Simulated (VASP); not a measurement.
Consider the following.

```yaml
crystal:
  lattice:
    - [3.73005, -1.90983, -0.00269]
    - [3.73005, 1.90983, -0.00269]
    - [2.75447, 0.00000, 3.15810]
  atoms:
    - { symbol: As, position: [0.22709, 0.22709, 0.22709] }
    - { symbol: As, position: [0.75952, 0.75952, 0.77289] }
```

Calculation: PBE GGA, VASP's PBE PAW potentials (set 64) (plane waves; VASP 6.6.1). Settings: 480 eV cut-off, 10×10×10 Γ-centred mesh, first-order Methfessel-Paxton smearing of 0.10 eV, potentials As.

### Question
What does the run give for the energy per atom (σ→0), pressure, largest force, band gap (on the k-mesh) with the smallest direct gap where there is one?

### Answer

```
Item                                                        Result
------------------------  ----------------------------------------
band gap (on the k-mesh)  none (metal, semimetal or under 0.01 eV)
energy per atom (σ→0)                               -4.655 eV/atom
pressure                                                 -1.98 GPa
largest force                                      0.02750 Ry/bohr
```

The absolute energy has meaning only against runs of the same code, potentials and settings.

The compound is As in the a7 structure. This cell was strained or had an atom moved on purpose.
